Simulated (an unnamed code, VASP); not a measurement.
# Te2Mo in two plane-wave programs

Wanted: the spread between two codes on one cell, functional and k mesh. The cell is taken from a series of runs on this material, whose earlier steps may have relaxed, scaled, displaced or heated it; both programs get it as it stands.

Main program and level: unnamed code; plane waves, with VASP 6.6.1 beside it; PBEsol.

## 1. Set-up

The cell holds 3 atoms: 1 Mo and 2 Te. Its edges and angles: a = 3.395 Å, b = 3.395 Å, c = 30.424 Å, α = 90.0°, β = 90.0°, γ = 120.0°. Vacuum lies along c.

Coordinates:

```cif
data_structure
_symmetry_space_group_name_H-M 'P 1'
_symmetry_Int_Tables_number 1
_cell_length_a 3.3953
_cell_length_b 3.3953
_cell_length_c 30.4240
_cell_angle_alpha 90.000
_cell_angle_beta 90.000
_cell_angle_gamma 120.000
_cell_volume 303.74
loop_
_atom_site_label
_atom_site_type_symbol
_atom_site_fract_x
_atom_site_fract_y
_atom_site_fract_z
_atom_site_occupancy
Mo1 Mo 0.00000 0.00000 0.32869 1
Te2 Te 0.33333 0.66667 0.39048 1
Te3 Te 0.66667 0.33333 0.26689 1
```

## 2. VASP: zone-centre phonons, PBEsol

Second derivatives magnify differences that forces hide, and they need a tight electronic threshold.

Lines of VASP's logs that name or quote its potential files are left out.

File INCAR:

```
SYSTEM = Te2Mo
PREC = Accurate
ENCUT = 500
EDIFF = 1E-08
NELM = 120
ISMEAR = 1
SIGMA = 0.2
LREAL = .FALSE.
ALGO = Normal
GGA = PS
NBANDS = 19
LASPH = .TRUE.
LORBIT = 11
LWAVE = .FALSE.
LCHARG = .FALSE.
ISIF = 2
IBRION = 8
GGA_COMPAT = .FALSE.
NELMDL = -8
KPAR = 2
```

File POSCAR:

```
Te2Mo
1.0
    3.3953067988      0.0000000000      0.0000000000
   -1.6976533994      2.9404219414      0.0000000000
    0.0000000000      0.0000000000     30.4240000000
Mo Te
1 2
Direct
    0.0000000000      0.0000000000      0.3286878780
    0.3333333333      0.6666666667      0.3904830924
    0.6666666667      0.3333333333      0.2668926636
```

File KPOINTS:

```
Automatic mesh
0
Gamma
15 15 1
0 0 0
```

Potentials, in the order of the species: Mo_sv and Te (PBE family, release 64).

Launch:

```sh
$ mpirun -np 2 vasp_std
```

Numbers of over 12 decimals in the logs are rounded to 6 here.

Log:

```text
[banner, memory and clock lines left out]
running    2 mpi-ranks, on    1 nodes
 distrk:  each k-point on    1 cores,    2 groups
 distr:  one band on    1 cores,    1 groups

 POSCAR found type information on POSCAR MoTe
 POSCAR found :  2 types and       3 ions
|                                                                             |
|               ----> ADVICE to this user running VASP <----                  |
|                                                                             |
|     You enforced a specific xc type in the INCAR file but a different       |
|     [... a line on the potential file left out ...]
|     I HOPE YOU KNOW WHAT YOU ARE DOING!                                     |
|                                                                             |

 LDA part: xc-table for (Slater+PW92), standard interpolation
 POSCAR, INCAR and KPOINTS ok, starting setup
 FFT: planning ... GRIDC
 FFT: planning ... GRID_SOFT
 FFT: planning ... GRID
 WAVECAR not read
 entering main loop
       N       E                     dE             d eps       ncg     rms          rms(c)
DAV:   1     0.128302734692E+03    0.12830E+03   -0.12062E+04  1458   0.973E+02
DAV:   2    -0.973813170817E+01   -0.13804E+03   -0.13605E+03  1465   0.193E+02
DAV:   3    -0.196227578908E+02   -0.98846E+01   -0.97616E+01  1410   0.459E+01
DAV:   4    -0.198467660891E+02   -0.22401E+00   -0.22325E+00  1539   0.697E+00
DAV:   5    -0.198492299236E+02   -0.24638E-02   -0.24623E-02  1454   0.803E-01
DAV:   6    -0.198492918045E+02   -0.61881E-04   -0.61878E-04  1549   0.104E-01
DAV:   7    -0.198492926526E+02   -0.84807E-06   -0.84788E-06  1402   0.122E-02
DAV:   8    -0.198492926801E+02   -0.27508E-07   -0.27260E-07  1571   0.163E-03    0.168E+01
DAV:   9    -0.193510395987E+02    0.49825E+00   -0.35577E+00  1085   0.112E+01    0.621E+00
DAV:  10    -0.193899162249E+02   -0.38877E-01   -0.45140E+00  1107   0.931E+00    0.433E+00
DAV:  11    -0.191057273196E+02    0.28419E+00   -0.16486E+00  1067   0.617E+00    0.154E+00
DAV:  12    -0.191110592513E+02   -0.53319E-02   -0.92734E-02  1237   0.161E+00    0.973E-01
DAV:  13    -0.191030289986E+02    0.80303E-02   -0.52837E-02  1115   0.134E+00    0.206E-01
DAV:  14    -0.191029285556E+02    0.10044E-03   -0.16817E-03  1212   0.257E-01    0.120E-01
[...]
DAV:  25    -0.191037050117E+02   -0.25936E-05   -0.47370E-08  1115   0.550E-04    0.866E-04
DAV:  26    -0.191037065814E+02   -0.15698E-05   -0.19680E-08  1028   0.621E-04    0.479E-04
DAV:  27    -0.191037074145E+02   -0.83307E-06   -0.12805E-08  1086   0.562E-04    0.509E-04
DAV:  28    -0.191037076419E+02   -0.22740E-06    0.96571E-10   951   0.177E-04    0.191E-04
DAV:  29    -0.191037077335E+02   -0.91559E-07    0.16493E-09   873   0.136E-04    0.521E-05
DAV:  30    -0.191037077600E+02   -0.26572E-07    0.25491E-09   812   0.605E-05    0.309E-05
DAV:  31    -0.191037077720E+02   -0.11928E-07    0.26641E-09   753   0.268E-05    0.167E-05
DAV:  32    -0.191037077746E+02   -0.26594E-08    0.27338E-09   700   0.167E-05
   1 F= -.19103708E+02 E0= -.19105664E+02  d E =0.586962E-02
 Linear response reoptimize wavefunctions to high precision
DAV:   1    -0.191037077756E+02   -0.10264E-08    0.27284E-09   785   0.823E-06
DAV:   2    -0.191037077757E+02   -0.72760E-10    0.27474E-09   667   0.271E-06
DAV:   3    -0.191037077757E+02   -0.10914E-10    0.27369E-09   626   0.140E-06
 Linear response DOF=           4
 Linear response progress:
  Degree of freedom:   1/  4
       N       E                     dE             d eps       ncg     rms          rms(c)
RMM:   1    -0.776253075805E+00   -0.77625E+00    0.41921E+00  2603   0.212E+01
RMM:   2    -0.574551173329E+00    0.20170E+00   -0.30935E-01  3693   0.379E+00    0.114E-01
RMM:   3    -0.575174019232E+00   -0.62285E-03   -0.56446E-03  4786   0.502E-01    0.582E-02
RMM:   4    -0.574508038867E+00    0.66598E-03   -0.45081E-04  5404   0.138E-01    0.237E-02
RMM:   5    -0.574325609914E+00    0.18243E-03   -0.79538E-05  5515   0.460E-02    0.452E-03
RMM:   6    -0.574370776953E+00   -0.45167E-04   -0.19144E-05  5266   0.166E-02    0.195E-03
RMM:   7    -0.574381657412E+00   -0.10880E-04    0.10144E-06  5536   0.736E-03    0.128E-03
RMM:   8    -0.574398696707E+00   -0.17039E-04   -0.41842E-06  4964   0.410E-03    0.683E-04
RMM:   9    -0.574403671312E+00   -0.49746E-05   -0.92765E-07  5267   0.206E-03    0.795E-05
RMM:  10    -0.574403417282E+00    0.25403E-06   -0.14484E-06  5801   0.108E-03    0.893E-05
RMM:  11    -0.574404501585E+00   -0.10843E-05   -0.61954E-07  5513   0.636E-04    0.417E-05
RMM:  12    -0.574405371964E+00   -0.87038E-06   -0.20381E-07  5486   0.386E-04    0.134E-05
RMM:  13    -0.574405715908E+00   -0.34394E-06   -0.20139E-07  5784   0.216E-04    0.667E-06
RMM:  14    -0.574406113250E+00   -0.39734E-06   -0.88534E-08  5464   0.138E-04    0.602E-06
RMM:  15    -0.574405962803E+00    0.15045E-06   -0.32654E-08  4968   0.801E-05    0.407E-06
RMM:  16    -0.574406028734E+00   -0.65931E-07   -0.62027E-08  5465   0.474E-05    0.348E-06
RMM:  17    -0.574406063287E+00   -0.34553E-07   -0.57187E-09  5659   0.290E-05    0.333E-06
RMM:  18    -0.574406060851E+00    0.24362E-08   -0.21751E-08  4266   0.172E-05    0.397E-06
 first order change of Fermi-energy   0.10294E-03
 force on displaced ion       1 direction 1 :  -8.616   0.000   0.000
 Linear response progress:
  Degree of freedom:   2/  4
       N       E                     dE             d eps       ncg     rms          rms(c)
RMM:   1    -0.926123435863E+00   -0.92612E+00    0.47572E+00  1062   0.217E+01
RMM:   2    -0.732066539849E+00    0.19406E+00   -0.32126E-01  1570   0.365E+00    0.142E-01
RMM:   3    -0.732233248677E+00   -0.16671E-03   -0.54129E-03  1931   0.498E-01    0.811E-02
RMM:   4    -0.731510545099E+00    0.72270E-03   -0.47742E-04  2218   0.140E-01    0.454E-02
RMM:   5    -0.731194126494E+00    0.31642E-03   -0.70829E-05  2033   0.481E-02    0.175E-02
RMM:   6    -0.731174984438E+00    0.19142E-04   -0.18298E-05  2223   0.196E-02    0.614E-03
RMM:   7    -0.731195291853E+00   -0.20307E-04   -0.13002E-05  2005   0.995E-03    0.399E-03
RMM:   8    -0.731202478473E+00   -0.71866E-05    0.18724E-07  2158   0.382E-03    0.288E-03
RMM:   9    -0.731201080154E+00    0.13983E-05    0.15128E-06  2351   0.146E-03    0.359E-03
RMM:  10    -0.731204956040E+00   -0.38759E-05    0.24252E-07  1982   0.984E-04    0.155E-03
RMM:  11    -0.731206398099E+00   -0.14421E-05    0.64079E-07  2227   0.531E-04    0.739E-04
RMM:  12    -0.731207592393E+00   -0.11943E-05   -0.98639E-08  2277   0.327E-04    0.379E-04
RMM:  13    -0.731208288050E+00   -0.69566E-06    0.39281E-07  2205   0.229E-04    0.915E-05
RMM:  14    -0.731208817435E+00   -0.52938E-06    0.20055E-08  2225   0.191E-04    0.137E-04
RMM:  15    -0.731208657822E+00    0.15961E-06    0.32177E-08  2034   0.930E-05    0.101E-04
RMM:  16    -0.731208637009E+00    0.20812E-07   -0.28483E-08  2063   0.699E-05    0.677E-05
RMM:  17    -0.731208532727E+00    0.10428E-06    0.31536E-08  2034   0.316E-05    0.302E-05
RMM:  18    -0.731208476980E+00    0.55747E-07    0.83080E-09  2137   0.178E-05    0.127E-06
RMM:  19    -0.731208486445E+00   -0.94649E-08    0.11509E-09  2119   0.852E-06    0.135E-06
 first order change of Fermi-energy  -0.19296E-02
 force on displaced ion       1 direction 3 :  -0.000  -0.000 -15.876
 Linear response progress:
  Degree of freedom:   3/  4
       N       E                     dE             d eps       ncg     rms          rms(c)
RMM:   1    -0.385967677361E-01   -0.38597E-01   -0.15703E-02 10576   0.911E-01
RMM:   2    -0.351931307204E-01    0.34036E-02   -0.39018E-03  7310   0.296E-01    0.680E-02
RMM:   3    -0.352507574582E-01   -0.57627E-04   -0.27761E-04  7354   0.717E-02    0.383E-02
RMM:   4    -0.352556304514E-01   -0.48730E-05   -0.22373E-05  7577   0.223E-02    0.236E-02
RMM:   5    -0.352644530393E-01   -0.88226E-05   -0.82539E-06  7194   0.151E-02    0.254E-03
RMM:   6    -0.352585051291E-01    0.59479E-05   -0.20389E-07  7898   0.385E-03    0.798E-04
RMM:   7    -0.352558832053E-01    0.26219E-05    0.58769E-08  7866   0.975E-04    0.555E-04
RMM:   8    -0.352555423720E-01    0.34083E-06   -0.52332E-09  7384   0.381E-04    0.397E-04
RMM:   9    -0.352553200015E-01    0.22237E-06   -0.15499E-10  7323   0.215E-04    0.685E-05
RMM:  10    -0.352553173158E-01    0.26857E-08   -0.10850E-08  8316   0.665E-05    0.349E-05
 first order change of Fermi-energy   0.13331E-03
 force on displaced ion       2 direction 1 :  -5.132   0.000  -0.001
 Linear response progress:
  Degree of freedom:   4/  4
       N       E                     dE             d eps       ncg     rms          rms(c)
RMM:   1    -0.950964876589E-01   -0.95096E-01    0.21187E-02  2508   0.114E+00
RMM:   2    -0.902202148078E-01    0.48763E-02   -0.64231E-03  1767   0.368E-01    0.200E-01
RMM:   3    -0.901672772323E-01    0.52938E-04   -0.99044E-04  1606   0.174E-01    0.182E-01
RMM:   4    -0.901121603025E-01    0.55117E-04   -0.22145E-04  1610   0.849E-02    0.111E-01
RMM:   5    -0.901629298950E-01   -0.50770E-04   -0.12948E-04  1613   0.650E-02    0.940E-02
RMM:   6    -0.901391981459E-01    0.23732E-04   -0.91012E-05  1601   0.573E-02    0.862E-03
RMM:   7    -0.901412806754E-01   -0.20825E-05   -0.88627E-06  1837   0.151E-02    0.817E-03
RMM:   8    -0.901392190431E-01    0.20616E-05   -0.68335E-07  1713   0.449E-03    0.308E-03
RMM:   9    -0.901402228418E-01   -0.10038E-05   -0.13067E-07  1767   0.140E-03    0.281E-03
RMM:  10    -0.901422169203E-01   -0.19941E-05   -0.19552E-08  1690   0.777E-04    0.960E-04
RMM:  11    -0.901438146672E-01   -0.15977E-05   -0.15689E-08  1780   0.353E-04    0.179E-04
RMM:  12    -0.901458072544E-01   -0.19926E-05   -0.62623E-08  1797   0.473E-04    0.344E-04
RMM:  13    -0.901465510013E-01   -0.74375E-06   -0.33482E-09  1876   0.185E-04    0.446E-04
RMM:  14    -0.901470594939E-01   -0.50849E-06    0.29453E-08  1878   0.261E-04    0.859E-05
RMM:  15    -0.901470819152E-01   -0.22421E-07   -0.13143E-07  1893   0.666E-05    0.897E-05
RMM:  16    -0.901470898983E-01   -0.79831E-08   -0.10294E-07  1929   0.779E-05    0.808E-05
RMM:  17    -0.901470850822E-01    0.48160E-08   -0.52157E-08  1889   0.434E-05    0.259E-05
 first order change of Fermi-energy  -0.22608E+00
 force on displaced ion       2 direction 3 :  -0.000   0.000 -10.361
 Linear response finished
```

From OUTCAR (step 2):

```text
ion  position               nearest neighbor table
   1  0.000  0.000  0.329-   2 2.72   3 2.72   2 2.72   3 2.72   3 2.72   2 2.72
   2  0.333  0.667  0.390-   1 2.72   1 2.72   1 2.72
   3  0.667  0.333  0.267-   1 2.72   1 2.72   1 2.72

  LATTYP: Found a hexagonal cell.
 ALAT       =     3.3953067988
 C/A-ratio  =     8.9606040935

 Subroutine GETGRP returns: Found 12 space group operations
 (whereof  6 operations were pure point group operations)

The static configuration has the point symmetry C_3v.
 The point group associated with its full space group is D_3d.

 Found     27 irreducible k-points:

   k-points           NKPTS =     27   k-points in BZ     NKDIM =     27   number of bands    NBANDS=     19

   dimension x,y,z NGX =    28 NGY =   28 NGZ =  224
   dimension x,y,z NGXF=    56 NGYF=   56 NGZF=  448

   ENCUT  =  500.0 eV  36.75 Ry    6.06 a.u.   6.19  6.19 55.47*2*pi/ulx,y,z

   NELECT =      26.0000    total number of electrons

 k-points in reciprocal lattice and weights: Automatic mesh
   0.00000000  0.00000000  0.00000000       0.004
   0.06666667  0.00000000  0.00000000       0.027
   0.13333333  0.00000000  0.00000000       0.027
   0.20000000  0.00000000  0.00000000       0.027
   0.26666667  0.00000000  0.00000000       0.027
   0.33333333  0.00000000  0.00000000       0.027
   0.40000000  0.00000000  0.00000000       0.027
   0.46666667  0.00000000  0.00000000       0.027
   0.06666667  0.06666667  0.00000000       0.027
[...]
0.33333333  0.26666667  0.00000000       0.053
   0.33333333  0.33333333  0.00000000       0.009

 average (electrostatic) potential at core
       1 -82.8199       2 -95.6808       3 -95.6808

  Total        0.7078605      0.7078605      0.0943868      0.0000000      0.0000000     -0.0000000
  in kB        3.7338188      3.7338188      0.4978712      0.0000000      0.0000000     -0.0000000
  external PRESSURE =       2.6551696 kB  Pullay stress =       0.0000000 kB

  energy-cutoff  :      500.00
  volume of cell :      303.74
      direct lattice vectors                 reciprocal lattice vectors
     3.395306799  0.000000000  0.000000000     0.294524195  0.170043623  0.000000000
    -1.697653399  2.940421941  0.000000000     0.000000000  0.340087246  0.000000000
     0.000000000  0.000000000 30.424000000     0.000000000  0.000000000  0.032868788

 POSITION                                       TOTAL-FORCE (eV/Angst)
 -----------------------------------------------------------------------------------
      0.00000      0.00000     10.00000         0.000000      0.000000      0.000000
     -0.00000      1.96028     11.88006        -0.000000     -0.000000      0.027349
      1.69765      0.98014      8.11994         0.000000      0.000000     -0.027349
 -----------------------------------------------------------------------------------
    total drift:                               -0.000000     -0.000000      0.000053

 Eigenvectors and eigenvalues of the dynamical matrix
 ----------------------------------------------------

   1 f  =    7.457690 THz    46.858049 2PiTHz  248.761766 cm-1    30.842514 meV
             X         Y         Z           dx          dy          dz
      0.000000  0.000000 10.000000     0.000000   -0.000000   -0.852729
     -0.000000  1.960281 11.880058     0.000000    0.000000    0.369360
      1.697653  0.980141  8.119942    -0.000000    0.000000    0.369360

   2 f  =    5.496012 THz    34.532460 2PiTHz  183.327216 cm-1    22.729668 meV
             X         Y         Z           dx          dy          dz
      0.000000  0.000000 10.000000    -0.852432   -0.000071    0.000000
     -0.000000  1.960281 11.880058     0.369703    0.000031    0.000000
      1.697653  0.980141  8.119942     0.369703    0.000031   -0.000000

   3 f  =    5.496012 THz    34.532460 2PiTHz  183.327216 cm-1    22.729668 meV
             X         Y         Z           dx          dy          dz
      0.000000  0.000000 10.000000    -0.000071    0.852432   -0.000000
     -0.000000  1.960281 11.880058     0.000031   -0.369703    0.000000
      1.697653  0.980141  8.119942     0.000031   -0.369703   -0.000000

   4 f  =    4.951421 THz    31.110698 2PiTHz  165.161640 cm-1    20.477424 meV
             X         Y         Z           dx          dy          dz
      0.000000  0.000000 10.000000     0.000000   -0.000000    0.000000
     -0.000000  1.960281 11.880058     0.000000    0.000000    0.707107
      1.697653  0.980141  8.119942    -0.000000    0.000000   -0.707107

   5 f  =    3.376505 THz    21.215209 2PiTHz  112.628095 cm-1    13.964098 meV
             X         Y         Z           dx          dy          dz
      0.000000  0.000000 10.000000     0.000000   -0.000000   -0.000000
     -0.000000  1.960281 11.880058    -0.707107    0.000114    0.000000
      1.697653  0.980141  8.119942     0.707107   -0.000114   -0.000000

   6 f  =    3.376505 THz    21.215209 2PiTHz  112.628095 cm-1    13.964098 meV
             X         Y         Z           dx          dy          dz
      0.000000  0.000000 10.000000    -0.000000    0.000000    0.000000
     -0.000000  1.960281 11.880058     0.000114    0.707107    0.000000
      1.697653  0.980141  8.119942    -0.000114   -0.707107    0.000000

   7 f/i=    0.000838 THz     0.005265 2PiTHz    0.027953 cm-1     0.003466 meV
             X         Y         Z           dx          dy          dz
      0.000000  0.000000 10.000000     0.321235    0.412515   -0.000000
     -0.000000  1.960281 11.880058     0.370339    0.475572   -0.000000
      1.697653  0.980141  8.119942     0.370339    0.475572   -0.000000

   8 f/i=    0.000838 THz     0.005265 2PiTHz    0.027953 cm-1     0.003466 meV
             X         Y         Z           dx          dy          dz
      0.000000  0.000000 10.000000    -0.412515    0.321235   -0.000000
     -0.000000  1.960281 11.880058    -0.475572    0.370339   -0.000000
      1.697653  0.980141  8.119942    -0.475572    0.370339   -0.000000

   9 f/i=    0.003103 THz     0.019496 2PiTHz    0.103500 cm-1     0.012832 meV
             X         Y         Z           dx          dy          dz
      0.000000  0.000000 10.000000     0.000000    0.000000    0.522354
     -0.000000  1.960281 11.880058     0.000000    0.000000    0.602970
      1.697653  0.980141  8.119942     0.000000    0.000000    0.602970

 ELASTIC MODULI CONTR FROM IONIC RELAXATION (kBar)
 Direction    XX          YY          ZZ          XY          YZ          ZX
 --------------------------------------------------------------------------------
 XX         -97.6609    -52.5606   -189.1816     -0.0000     70.3693      0.0000
 YY         -52.5606    -97.6609   -189.1816     -0.0000    -70.3693      0.0000
 ZZ        -189.1816   -189.1816   -476.4923     -0.0000     -0.0000      0.0000
 XY          -0.0000     -0.0000     -0.0000    -22.5502      0.0000     63.5564
 YZ          70.3693    -70.3693     -0.0000      0.0000   -219.5923     -0.0000
 ZX           0.0000      0.0000      0.0000     63.5564     -0.0000   -179.1303
 --------------------------------------------------------------------------------
```

(Part 1 of 2 ends here.)

[Lines on the potential files, build, host, timing and source positions are cut from VASP's logs without a mark.]

[Logs are printed without paths, hosts, clocks, repeated set-up lines and the standing remarks that a program may print on its own settings, such as how far it seeks lower states.]

[Hosts, paths, dates, database ids (printed as entryN), source tags and the programs' standing remarks are cut or masked in the printed files.]

[VASP runs that did not converge can be left out without a line of their own.]
